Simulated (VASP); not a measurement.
Level of theory: optB88-vdW, VASP's PBE PAW potentials (set 64) (plane waves; VASP).

VASP input:

File POSCAR:
```
TiS2
1
    1.7061735080    -2.9551795754     0.0000000000
    1.7061735080     2.9551795754     0.0000000000
    0.0000000000     0.0000000000     5.7002603102
Ti S
1 2
Direct
  0.0000000000   0.0000000000   0.0000000000
  0.3333330000   0.6666670000   0.2496430472
  0.6666670000   0.3333330000   0.7503569528
```

KPOINTS:
```
Automatic mesh
0
Gamma
12 12 6
0 0 0
```

### INCAR
```
SYSTEM = TiS2
PREC = Accurate
ENCUT = 520
EDIFF = 1E-7
NELM = 100
ALGO = Normal
LREAL = .FALSE.
LASPH = .TRUE.
ISMEAR = -5
GGA = BO
PARAM1 = 0.1833333333
PARAM2 = 0.22
LUSE_VDW = .TRUE.
AGGAC = 0.0
LMAXMIX = 4
LWAVE = .FALSE.
LCHARG = .TRUE.
LORBIT = 11
NEDOS = 601
ISIF = 2
LEFG = .TRUE.
```

POTCAR, in this order: Ti_sv S (PBE.64 set). Program: vasp_std.

### Question
What does the run give for the energy per atom (σ→0), band gap (on the k-mesh)?

### Answer

```yaml
energy per atom (σ→0): -4.704 eV/atom
band gap (on the k-mesh): none (metal, semimetal or under 0.01 eV)
```

**OSZICAR**
```
...
DAV:  16    -0.141115402295E+02    0.44759E-05   -0.10480E-06  4120   0.724E-03    0.302E-03
DAV:  17    -0.141115410430E+02   -0.81343E-06   -0.53282E-08  2136   0.216E-03    0.124E-03
DAV:  18    -0.141115415200E+02   -0.47709E-06   -0.20144E-08  2184   0.108E-03    0.605E-04
DAV:  19    -0.141115418551E+02   -0.33511E-06   -0.95038E-09  2144   0.824E-04    0.388E-04
DAV:  20    -0.141115420538E+02   -0.19870E-06   -0.47110E-09  1808   0.429E-04    0.141E-04
DAV:  21    -0.141115421835E+02   -0.12962E-06   -0.22399E-09  1832   0.324E-04    0.241E-05
DAV:  22    -0.141115421732E+02    0.10235E-07   -0.70303E-10  1704   0.192E-04
   1 F= -.14111542E+02 E0= -.14111542E+02  d E =0.000000E+00
```

The compound is TiS2 in the 1T layered structure. It was relaxed first.
